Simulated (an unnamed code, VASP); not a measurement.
# GaSn: VASP beside the unnamed code, part 2 of 2

Aim: how closely do two programs agree when they are given the same cell, functional and k mesh? The cell is generated by rule, not measured, and may not be a known phase. The cell is taken from a series of runs on this material, whose earlier steps may have relaxed, scaled, displaced or heated it; both programs get it as it stands.

VASP 6.6.1 and the unnamed code.

So far: The structure; the unnamed code: zone-centre phonons, PBEsol.

## (3) VASP: zone-centre phonons, PBEsol

Level of this step: PBEsol; plane waves and PAW (Sn_d, Ga_d); invented cell (VASP).

The same cell, functional, mesh and smearing now go to VASP, with its own data sets.

Lines of VASP's logs that name or quote its potential files are left out.

File INCAR:

```
SYSTEM = GaSn
PREC = Accurate
ENCUT = 500
EDIFF = 1E-08
NELM = 120
ISMEAR = 1
SIGMA = 0.15
LREAL = .FALSE.
ALGO = Normal
GGA = PS
NBANDS = 19
LORBIT = 11
LWAVE = .FALSE.
LCHARG = .FALSE.
ISIF = 2
IBRION = 8
LASPH = .TRUE.
GGA_COMPAT = .FALSE.
KPAR = 2
```

File POSCAR:

```
GaSn
1.0
    0.0000000000      2.8890729455      2.8890729455
    2.8890729455      0.0000000000      2.8890729455
    2.8890729455      2.8890729455      0.0000000000
Sn Ga
1 1
Direct
    0.5000000000      0.5000000000      0.5000000000
    0.0000000000      0.0000000000      0.0000000000
```

File KPOINTS:

```
Automatic mesh
0
Gamma
12 12 12
0 0 0
```

Potentials, in the order of the species: Sn_d and Ga_d (PBE family, release 64).

Run with:

```bash
$ mpirun -np 2 vasp_std
```

Numbers of over 12 decimals in the logs are rounded to 6 here.

What it wrote:

```text
[banner, memory and clock lines left out]
running    2 mpi-ranks, on    1 nodes
 distrk:  each k-point on    1 cores,    2 groups
 distr:  one band on    1 cores,    1 groups

 POSCAR found type information on POSCAR SnGa
 POSCAR found :  2 types and       2 ions
|                                                                             |
|               ----> ADVICE to this user running VASP <----                  |
|                                                                             |
|     You enforced a specific xc type in the INCAR file but a different       |
|     [... a line on the potential file left out ...]
|     I HOPE YOU KNOW WHAT YOU ARE DOING!                                     |
|                                                                             |

 LDA part: xc-table for (Slater+PW92), standard interpolation
 POSCAR, INCAR and KPOINTS ok, starting setup
 FFT: planning ... GRIDC
 FFT: planning ... GRID_SOFT
 FFT: planning ... GRID
 WAVECAR not read
 entering main loop
       N       E                     dE             d eps       ncg     rms          rms(c)
DAV:   1     0.162177400284E+03    0.16218E+03   -0.14087E+04  2870   0.230E+03
DAV:   2     0.741185779852E+01   -0.15477E+03   -0.15202E+03  2771   0.408E+02
DAV:   3    -0.714681416193E+01   -0.14559E+02   -0.14490E+02  3055   0.119E+02
DAV:   4    -0.750887591564E+01   -0.36206E+00   -0.36187E+00  3199   0.202E+01
DAV:   5    -0.751975328006E+01   -0.10877E-01   -0.10876E-01  3406   0.340E+00    0.199E+00
DAV:   6    -0.747531883868E+01    0.44434E-01   -0.95086E-02  3302   0.488E+00    0.103E+00
DAV:   7    -0.746721823151E+01    0.81006E-02   -0.25510E-02  3658   0.221E+00    0.233E-01
DAV:   8    -0.746656007838E+01    0.65815E-03   -0.17660E-03  3025   0.584E-01    0.373E-02
DAV:   9    -0.746655123279E+01    0.88456E-05   -0.13626E-04  3510   0.156E-01    0.188E-02
DAV:  10    -0.746655237502E+01   -0.11422E-05   -0.10412E-05  3354   0.359E-02    0.266E-03
DAV:  11    -0.746655174366E+01    0.63136E-06   -0.21130E-06  3302   0.225E-02    0.546E-04
DAV:  12    -0.746655164665E+01    0.97009E-07   -0.13780E-07  3487   0.298E-03    0.229E-04
DAV:  13    -0.746655164575E+01    0.90131E-09   -0.40477E-09  1809   0.816E-04
   1 F= -.74665516E+01 E0= -.74665911E+01  d E =0.118454E-03
 Linear response reoptimize wavefunctions to high precision
DAV:   1    -0.746655164425E+01    0.15034E-08   -0.79434E-10  1865   0.282E-04
DAV:   2    -0.746655164426E+01   -0.11823E-10   -0.23186E-10  1653   0.161E-04
 Linear response DOF=           2
 Linear response progress:
  Degree of freedom:   1/  2
       N       E                     dE             d eps       ncg     rms          rms(c)
RMM:   1    -0.210754418687E+00   -0.21075E+00    0.49336E-01  8464   0.887E+00
RMM:   2    -0.217873032937E+00   -0.71186E-02   -0.22673E-02 11319   0.109E+00    0.522E-02
RMM:   3    -0.218129578354E+00   -0.25655E-03   -0.28366E-03 11272   0.361E-01    0.190E-02
RMM:   4    -0.218116910624E+00    0.12668E-04   -0.38556E-04 12067   0.137E-01    0.125E-02
RMM:   5    -0.218154881152E+00   -0.37971E-04   -0.69222E-05 11855   0.554E-02    0.779E-03
RMM:   6    -0.218180480065E+00   -0.25599E-04   -0.13322E-05 11812   0.244E-02    0.231E-03
RMM:   7    -0.218187878858E+00   -0.73988E-05   -0.35500E-06 11477   0.106E-02    0.903E-04
RMM:   8    -0.218188961487E+00   -0.10826E-05   -0.11303E-06 11856   0.490E-03    0.553E-04
RMM:   9    -0.218192640099E+00   -0.36786E-05   -0.36031E-07 11630   0.235E-03    0.522E-04
RMM:  10    -0.218190588992E+00    0.20511E-05   -0.14569E-07 11553   0.115E-03    0.216E-04
RMM:  11    -0.218190812194E+00   -0.22320E-06   -0.61571E-08 12075   0.596E-04    0.216E-04
RMM:  12    -0.218190379494E+00    0.43270E-06   -0.21728E-08 11846   0.321E-04    0.261E-04
RMM:  13    -0.218192328500E+00   -0.19490E-05   -0.98794E-09 11781   0.212E-04    0.378E-05
RMM:  14    -0.218192468301E+00   -0.13980E-06   -0.15682E-08 12098   0.125E-04    0.324E-05
RMM:  15    -0.218192617809E+00   -0.14951E-06   -0.35983E-08 12332   0.827E-05    0.207E-05
RMM:  16    -0.218192948533E+00   -0.33072E-06   -0.26453E-08 12025   0.661E-05    0.506E-06
RMM:  17    -0.218192922784E+00    0.25749E-07   -0.30099E-08 12464   0.484E-05    0.257E-06
RMM:  18    -0.218192866907E+00    0.55877E-07   -0.18250E-08 11947   0.388E-05    0.462E-06
RMM:  19    -0.218192885287E+00   -0.18380E-07   -0.35122E-08 10629   0.338E-05    0.209E-06
RMM:  20    -0.218192908343E+00   -0.23056E-07   -0.31105E-08 10728   0.310E-05    0.290E-07
RMM:  21    -0.218192917884E+00   -0.95416E-08   -0.21313E-08  9641   0.292E-05    0.438E-07
 first order change of Fermi-energy   0.63913E-04
 force on displaced ion       1 direction 1 :  -2.716   0.000   0.000
 Linear response progress:
  Degree of freedom:   2/  2
       N       E                     dE             d eps       ncg     rms          rms(c)
RMM:   1    -0.164878314457E+00   -0.16488E+00    0.50308E-02  7246   0.604E+00
RMM:   2    -0.164603287013E+00    0.27503E-03   -0.24891E-02 10736   0.115E+00    0.292E-02
RMM:   3    -0.164683346771E+00   -0.80060E-04   -0.36249E-03 11213   0.469E-01    0.184E-02
RMM:   4    -0.164667176720E+00    0.16170E-04   -0.82707E-04 11627   0.229E-01    0.505E-03
RMM:   5    -0.164655088007E+00    0.12089E-04   -0.18276E-04 11670   0.107E-01    0.264E-03
RMM:   6    -0.164650700923E+00    0.43871E-05   -0.41468E-05 11828   0.511E-02    0.108E-03
RMM:   7    -0.164653560750E+00   -0.28598E-05   -0.10668E-05 11702   0.248E-02    0.755E-04
RMM:   8    -0.164656424782E+00   -0.28640E-05   -0.26512E-06 11788   0.124E-02    0.917E-05
RMM:   9    -0.164656757629E+00   -0.33285E-06   -0.64922E-07 12005   0.597E-03    0.897E-05
RMM:  10    -0.164657461894E+00   -0.70427E-06   -0.17085E-07 11973   0.297E-03    0.143E-05
RMM:  11    -0.164657422323E+00    0.39571E-07   -0.50991E-08 12149   0.144E-03    0.152E-05
RMM:  12    -0.164657535358E+00   -0.11303E-06   -0.13676E-08 12172   0.748E-04    0.561E-06
RMM:  13    -0.164657708575E+00   -0.17322E-06   -0.55450E-09 12102   0.378E-04    0.130E-05
RMM:  14    -0.164657580194E+00    0.12838E-06   -0.60761E-10 11568   0.200E-04    0.720E-06
RMM:  15    -0.164657607262E+00   -0.27069E-07   -0.64973E-10 10928   0.108E-04    0.399E-06
RMM:  16    -0.164657614890E+00   -0.76275E-08   -0.43661E-10 10134   0.612E-05    0.331E-06
 first order change of Fermi-energy   0.96211E-05
 force on displaced ion       2 direction 1 :  -2.754   0.000   0.000
 Linear response finished
```

From OUTCAR (step 3):

```text
ion  position               nearest neighbor table
   1  0.500  0.500  0.500-   2 2.89   2 2.89   2 2.89   2 2.89   2 2.89   2 2.89
   2  0.000  0.000  0.000-   1 2.89   1 2.89   1 2.89   1 2.89   1 2.89   1 2.89

  LATTYP: Found a face centered cubic cell.
 ALAT       =     5.7781458910

 Subroutine GETGRP returns: Found 48 space group operations
 (whereof 48 operations were pure point group operations)

The static configuration has the point symmetry O_h .

 Found     72 irreducible k-points:

   k-points           NKPTS =     72   k-points in BZ     NKDIM =     72   number of bands    NBANDS=     19

   dimension x,y,z NGX =    30 NGY =   30 NGZ =   30
   dimension x,y,z NGXF=    60 NGYF=   60 NGZF=   60

   ENCUT  =  500.0 eV  36.75 Ry    6.06 a.u.   7.45  7.45  7.45*2*pi/ulx,y,z

   NELECT =      27.0000    total number of electrons

 k-points in reciprocal lattice and weights: Automatic mesh
   0.00000000  0.00000000  0.00000000       0.001
   0.08333333  0.00000000  0.00000000       0.005
   0.16666667  0.00000000  0.00000000       0.005
   0.25000000  0.00000000  0.00000000       0.005
   0.33333333  0.00000000  0.00000000       0.005
   0.41666667  0.00000000  0.00000000       0.005
   0.50000000  0.00000000  0.00000000       0.002
   0.08333333  0.08333333  0.00000000       0.003
   0.16666667  0.08333333  0.00000000       0.014
[...]
-0.33333333  0.50000000  0.16666667       0.007
  -0.25000000  0.50000000  0.25000000       0.003

 average (electrostatic) potential at core
       1-100.4828       2 -63.9039

  Total       -0.7108142     -0.7108142     -0.7108142      0.0000000      0.0000000     -0.0000000
  in kB      -23.6135430    -23.6135430    -23.6135430      0.0000000      0.0000000     -0.0000000
  external PRESSURE =     -23.6135430 kB  Pullay stress =       0.0000000 kB

  energy-cutoff  :      500.00
  volume of cell :       48.23
      direct lattice vectors                 reciprocal lattice vectors
     0.000000000  2.889072946  2.889072946    -0.173065897  0.173065897  0.173065897
     2.889072946  0.000000000  2.889072946     0.173065897 -0.173065897  0.173065897
     2.889072946  2.889072946  0.000000000     0.173065897  0.173065897 -0.173065897

 POSITION                                       TOTAL-FORCE (eV/Angst)
 -----------------------------------------------------------------------------------
      2.88907      2.88907      2.88907        -0.000000     -0.000000      0.000000
      0.00000      0.00000      0.00000         0.000000      0.000000      0.000000
 -----------------------------------------------------------------------------------
    total drift:                                0.000000      0.000000      0.000000

 Eigenvectors and eigenvalues of the dynamical matrix
 ----------------------------------------------------

   1 f  =    3.904416 THz    24.532172 2PiTHz  130.237313 cm-1    16.147362 meV
             X         Y         Z           dx          dy          dz
      2.889073  2.889073  2.889073     0.000000    0.605606    0.000000
      0.000000  0.000000  0.000000     0.000000   -0.795764    0.000000

   2 f  =    3.904416 THz    24.532172 2PiTHz  130.237313 cm-1    16.147362 meV
             X         Y         Z           dx          dy          dz
      2.889073  2.889073  2.889073    -0.605606    0.000000    0.000000
      0.000000  0.000000  0.000000     0.795764    0.000000    0.000000

   3 f  =    3.904416 THz    24.532172 2PiTHz  130.237313 cm-1    16.147362 meV
             X         Y         Z           dx          dy          dz
      2.889073  2.889073  2.889073     0.000000    0.000000   -0.605606
      0.000000  0.000000  0.000000     0.000000    0.000000    0.795764

   4 f/i=    0.013176 THz     0.082787 2PiTHz    0.439502 cm-1     0.054491 meV
             X         Y         Z           dx          dy          dz
      2.889073  2.889073  2.889073     0.795764    0.000000    0.000000
      0.000000  0.000000  0.000000     0.605606    0.000000    0.000000

   5 f/i=    0.013176 THz     0.082787 2PiTHz    0.439502 cm-1     0.054491 meV
             X         Y         Z           dx          dy          dz
      2.889073  2.889073  2.889073     0.000000   -0.795764    0.000000
      0.000000  0.000000  0.000000     0.000000   -0.605606    0.000000

   6 f/i=    0.013176 THz     0.082787 2PiTHz    0.439502 cm-1     0.054491 meV
             X         Y         Z           dx          dy          dz
      2.889073  2.889073  2.889073     0.000000    0.000000    0.795764
      0.000000  0.000000  0.000000     0.000000    0.000000    0.605606

 ELASTIC MODULI CONTR FROM IONIC RELAXATION (kBar)
 Direction    XX          YY          ZZ          XY          YZ          ZX
 --------------------------------------------------------------------------------
 XX           0.0000      0.0000      0.0000      0.0000      0.0000      0.0000
 YY           0.0000      0.0000      0.0000      0.0000      0.0000      0.0000
 ZZ           0.0000      0.0000      0.0000      0.0000      0.0000      0.0000
 XY           0.0000      0.0000      0.0000      0.0000      0.0000      0.0000
 YZ           0.0000      0.0000      0.0000      0.0000      0.0000      0.0000
 ZX           0.0000      0.0000      0.0000      0.0000      0.0000      0.0000
 --------------------------------------------------------------------------------
```

This run has no spin polarisation. Its electron count is odd, so without a moment it is a metal by construction.

## (4) Comparison

Known differences besides the potentials themselves: VASP's run holds the zone centre alone; the cutoff is 420 eV in the unnamed code and 500 eV in VASP; the unnamed code makes its cores anew for this functional, VASP keeps those of its PBE data sets. Total energies have different zeros and are not compared.

Compared:

```
                  quantity  unnamed  VASP  difference
optical mode 1 to 3 (cm⁻¹)   130.0  130.2     -0.16 %
```

Modes are paired by rising frequency, not by their patterns, so a pair may set unlike modes beside each other; they are those without the splitting of longitudinal modes.

## (5) Results

| Quantity | Value |
| --- | --- |
| r.m.s. difference of the optical zone-centre modes, each program's sorted by frequency (zone-centre phonons, PBEsol) | 0.21 cm⁻¹ |

**Reading.** The r.m.s. difference of the optical zone-centre modes, each program's sorted by frequency is 0.21 cm⁻¹ (zone-centre phonons, PBEsol). How closely two codes agree says nothing of how well the functional describes the real material.

[Lines on the potential files, build, host, timing and source positions are cut from VASP's logs without a mark.]

[Logs are printed without paths, hosts, clocks, repeated set-up lines and the standing remarks that a program may print on its own settings, such as how far it seeks lower states.]

[Hosts, paths, dates, database ids (printed as entryN), source tags and the programs' standing remarks are cut or masked in the printed files.]

[VASP runs that did not converge can be left out without a line of their own.]
